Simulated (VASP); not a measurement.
Level of theory: PBE GGA with D3 dispersion (Becke-Johnson damping), VASP's PBE PAW potentials (set 64) (plane waves; VASP 6.6.1).

Input for VASP

### POSCAR
```
HfB2
1
    1.5750232005    -2.7280204361     0.0000000000
    1.5750232005     2.7280204361     0.0000000000
    0.0000000000     0.0000000000     3.4926422080
Hf B
1 2
Direct
  0.0000000000   0.0000000000   0.0000000000
  0.3333330000   0.6666670000   0.5000000000
  0.6666670000   0.3333330000   0.5000000000
```

### INCAR
```
SYSTEM=HfB2
PREC=Accurate; ENCUT=520; LREAL=.False.
LASPH=.True.
EDIFF=1E-7; NELM=100; ALGO=Normal
LMAXMIX=6
ISMEAR=1; SIGMA=0.1
GGA=PE; IVDW=12
IBRION=2; NSW=30; ISIF=4
EDIFFG=-0.01
LWAVE=.False.; LCHARG=.False.
```

File KPOINTS:
```
Automatic mesh
0
Gamma
11 11 9
0 0 0
```

POTCAR, in this order: Hf_pv B (PBE.64 set). Program: vasp_std.

Output

File OUTCAR:
```
 ion  position               nearest neighbor table
   1  0.000  0.000  0.000-   2 2.52   3 2.52   2 2.52   3 2.52   3 2.52   3 2.52   2 2.52   2 2.52
                             3 2.52   3 2.52   2 2.52   2 2.52
   2  0.333  0.667  0.500-   3 1.82   3 1.82   3 1.82   1 2.52   1 2.52   1 2.52   1 2.52   1 2.52
                             1 2.52
   3  0.667  0.333  0.500-   2 1.82   2 1.82   2 1.82   1 2.52   1 2.52   1 2.52   1 2.52   1 2.52
                             1 2.52
  LATTYP: Found a hexagonal cell.
 ALAT       =     3.1500466000
 C/A-ratio  =     1.1087589016
 Subroutine PRICEL returns:
 Original cell was already a primitive cell.
 Subroutine GETGRP returns: Found 24 space group operations
The static configuration has the point symmetry D_6h.
The dynamic configuration has the point symmetry D_6h.
 Subroutine INISYM returns: Found 24 space group operations
 Subroutine IBZKPT returns following result:
 Found     80 irreducible k-points:

 Following reciprocal coordinates:
            Coordinates               Weight
  0.000000  0.000000  0.000000      1.000000
  0.090909 -0.000000  0.000000      6.000000
  0.181818 -0.000000  0.000000      6.000000
  0.272727 -0.000000  0.000000      6.000000
...
```

File OSZICAR:
```
       N       E                     dE             d eps       ncg     rms          rms(c)
DAV:   1     0.273709042565E+02    0.27371E+02   -0.83235E+03  1920   0.126E+03
DAV:   2    -0.270426035748E+02   -0.54414E+02   -0.50765E+02  2376   0.236E+02
DAV:   3    -0.287563915893E+02   -0.17138E+01   -0.16987E+01  2528   0.326E+01
DAV:   4    -0.287692733875E+02   -0.12882E-01   -0.12874E-01  2332   0.315E+00
DAV:   5    -0.287694021732E+02   -0.12879E-03   -0.12876E-03  2504   0.260E-01    0.516E+01
DAV:   6    -0.265183113641E+02    0.22511E+01   -0.52375E+00  2288   0.149E+01    0.379E+01
DAV:   7    -0.264719663168E+02    0.46345E-01   -0.16245E+00  2416   0.879E+00    0.118E+01
DAV:   8    -0.264089952263E+02    0.62971E-01   -0.45275E-01  2300   0.470E+00    0.180E+00
DAV:   9    -0.264046890982E+02    0.43061E-02   -0.32206E-02  2284   0.139E+00    0.256E-01
DAV:  10    -0.264046489981E+02    0.40100E-04   -0.87471E-04  2352   0.253E-01    0.350E-01
DAV:  11    -0.264046500700E+02   -0.10719E-05   -0.11946E-04  2348   0.857E-02    0.189E-01
DAV:  12    -0.264046451558E+02    0.49142E-05   -0.13023E-05  2368   0.309E-02    0.196E-02
DAV:  13    -0.264046453313E+02   -0.17550E-06   -0.51938E-07  2344   0.710E-03    0.448E-03
DAV:  14    -0.264046453379E+02   -0.66027E-08   -0.72274E-09  1336   0.776E-04
   1 F= -.27478664E+02 E0= -.27478683E+02  d E =-.274787E+02
       N       E                     dE             d eps       ncg     rms          rms(c)
DAV:   1    -0.264047518149E+02   -0.10648E-03   -0.82313E-03  2068   0.791E-01    0.107E-01
DAV:   2    -0.264046884102E+02    0.63405E-04   -0.10766E-04  2372   0.926E-02    0.450E-02
DAV:   3    -0.264046609529E+02    0.27457E-04   -0.27444E-05  2388   0.420E-02    0.138E-02
DAV:   4    -0.264046593300E+02    0.16229E-05   -0.35075E-06  2572   0.154E-02    0.872E-03
DAV:   5    -0.264046593227E+02    0.73276E-08   -0.14404E-07  1800   0.309E-03
   2 F= -.27478733E+02 E0= -.27478753E+02  d E =-.689451E-04
```

File OUTCAR:
```
------------------------ aborting loop because EDIFF is reached ----------------------------------------
 Edisp (eV)   -1.07407
  FORCE on cell =-STRESS in cart. coord.  units (eV):
  Direction    XX          YY          ZZ          XY          YZ          ZX
  --------------------------------------------------------------------------------------
  Total      -1.38364    -1.38364    -1.39714     0.00000     0.00000    -0.00000
  in kB     -73.86115   -73.86117   -74.58173     0.00000     0.00000    -0.00000
  external pressure =      -74.10 kB  Pullay stress =        0.00 kB
  volume of cell :       30.01
      direct lattice vectors                 reciprocal lattice vectors
     1.574006344 -2.726259178 -0.000000000     0.317660727 -0.183401492  0.000000000
     1.574006344  2.726259178  0.000000000     0.317660727  0.183401492  0.000000000
    -0.000000000 -0.000000000  3.497156388     0.000000000 -0.000000000  0.285946606
 POSITION                                       TOTAL-FORCE (eV/Angst)
 -----------------------------------------------------------------------------------
      3.14801      0.00000     -0.00000        -0.000000     -0.000000     -0.000000
      1.57401      0.90875      1.74858         0.000000      0.000000      0.000000
      1.57401     -0.90875      1.74858        -0.000000     -0.000000     -0.000000
 -----------------------------------------------------------------------------------
    total drift:                               -0.000000     -0.000000     -0.000000
  FREE ENERGIE OF THE ION-ELECTRON SYSTEM (eV)
  ---------------------------------------------------
  free  energy   TOTEN  =       -27.4787325033 eV

  energy  without entropy=      -27.4787937980  energy(sigma->0) =      -27.47875293

 reached required accuracy - stopping structural energy minimisation
```
(Selected blocks of OUTCAR.)

File CONTCAR:
```
HfB2
   1.00000000000000
     1.5740063438607914   -2.7262591779840637   -0.0000000000000000
     1.5740063438607914    2.7262591779840637    0.0000000000000000
    -0.0000000000000000   -0.0000000000000000    3.4971563884309602
  Hf              B
     1     2
Direct
     1.0000000000000000    1.0000000000000000    0.0000000000000000
     0.3333330000000032    0.6666669999999968    0.5000000000000000
     0.6666669999999968    0.3333330000000032    0.5000000000000000
```

**OUTCAR**
```
 val. band max:        7.4144789357   @ k =   0.1818   0.1818   0.1111

 cond. band min:       7.5599333179   @ k =   0.2727   0.1818   0.0000


 Fermi energy:         7.5300764851

 k-point     1 :       0.0000    0.0000    0.0000
  band No.  band energies     occupation
      1     -23.0838      2.00000
      2     -22.5924      2.00000
      3     -22.5924      2.00000
      4      -6.1064      2.00000
      5       4.6007      2.00000
      6       4.7320      2.00000
      7       4.7320      2.00000
      8       4.7874      2.00000
      9      11.5669      0.00000
     10      11.5669      0.00000
     11      12.1779      0.00000
     12      12.1780      0.00000

 k-point     2 :       0.0909   -0.0000    0.0000
  band No.  band energies     occupation
      1     -23.0737      2.00000
      2     -22.6547      2.00000
      3     -22.6062      2.00000
      4      -5.9298      2.00000
      5       4.2292      2.00000
      6       4.6396      2.00000
      7       4.7181      2.00000
      8       4.7791      2.00000
      9      10.9830      0.00000
     10      11.4441      0.00000
     11      11.4762      0.00000
     12      11.7777      0.00000

 k-point     3 :       0.1818   -0.0000    0.0000
  band No.  band energies     occupation
      1     -23.0465      2.00000
      2     -22.8185      2.00000
      3     -22.6431      2.00000
      4      -5.4219      2.00000
      5       3.0694      2.00000
      6       4.2955      2.00000
      7       4.6445      2.00000
      8       5.1777      2.00000
      9       9.8667      0.00000
     10      11.1369      0.00000
     11      11.2432      0.00000
     12      11.8329      0.00000

 k-point     4 :       0.2727   -0.0000    0.0000
  band No.  band energies     occupation
      1     -23.0257      2.00000
      2     -23.0107      2.00000
      3     -22.6910      2.00000
      4      -4.6366      2.00000
      5       1.6902      2.00000
      6       3.9275      2.00000
...
```

Unless said otherwise, spin-orbit coupling is left out, though it shifts the bands of the heavy elements here.

The compound is HfB2 in the AlB2 type structure. It is a metal: the small gap between the printed band edges is an artefact of the k-mesh, which misses the points where the bands cross. This cell is one point of a volume scan, at 1.03 of the reference volume. Symmetry was kept, so distortions that lower it aren't found.
